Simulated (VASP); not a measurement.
These are PBE GGA, VASP's PBE PAW potentials (set 64) (plane waves; VASP) values and carry that method's errors.

Input for VASP

**POSCAR**
```
TlBr
1
    4.0457287512     0.0000000000    -0.0000000000
    0.0000000000     4.0457287512     0.0000000000
   -0.0000000000     0.0000000000     4.0457287512
Tl Br
1 1
Direct
  0.0000000000   0.0000000000   0.0000000000
  0.5000000000   0.5000000000   0.5000000000
```

### INCAR
```
SYSTEM = TlBr
PREC = Accurate; ENCUT = 400; LREAL = .FALSE.
LASPH = .TRUE.
EDIFF = 1E-7; NELM = 100; ALGO = Normal
LMAXMIX = 4
ISMEAR = -5
GGA = PE
ISIF = 2
LWAVE = .FALSE.; LCHARG = .TRUE.; LORBIT = 11
NEDOS = 601
```

File KPOINTS:
```
Automatic mesh
0
Gamma
7 7 7
0 0 0
```

POTCAR, in this order: Tl_d Br (PBE.64 set). Program: vasp_std.

Q: What does the run give for the energy per atom (σ→0)?

A: 
| Quantity | Result |
|---|---|
| energy per atom (σ→0) | -2.773 eV/atom |

OSZICAR:
```
...
DAV:   7    -0.554460275663E+01    0.28892E-01   -0.16236E-01   584   0.191E+00    0.837E-01
DAV:   8    -0.554549886236E+01   -0.89611E-03   -0.20309E-02   590   0.102E+00    0.142E-01
DAV:   9    -0.554521034720E+01    0.28852E-03   -0.20075E-03   680   0.255E-01    0.822E-02
DAV:  10    -0.554537528547E+01   -0.16494E-03   -0.43126E-04   572   0.115E-01    0.256E-02
DAV:  11    -0.554536789828E+01    0.73872E-05   -0.57197E-05   632   0.531E-02    0.585E-03
DAV:  12    -0.554536895062E+01   -0.10523E-05   -0.42756E-06   602   0.139E-02    0.232E-03
DAV:  13    -0.554536903885E+01   -0.88229E-07   -0.23201E-07   666   0.313E-03
   1 F= -.55453690E+01 E0= -.55453690E+01  d E =0.000000E+00
```

The compound is TlBr in the CsCl type structure. It was relaxed first.
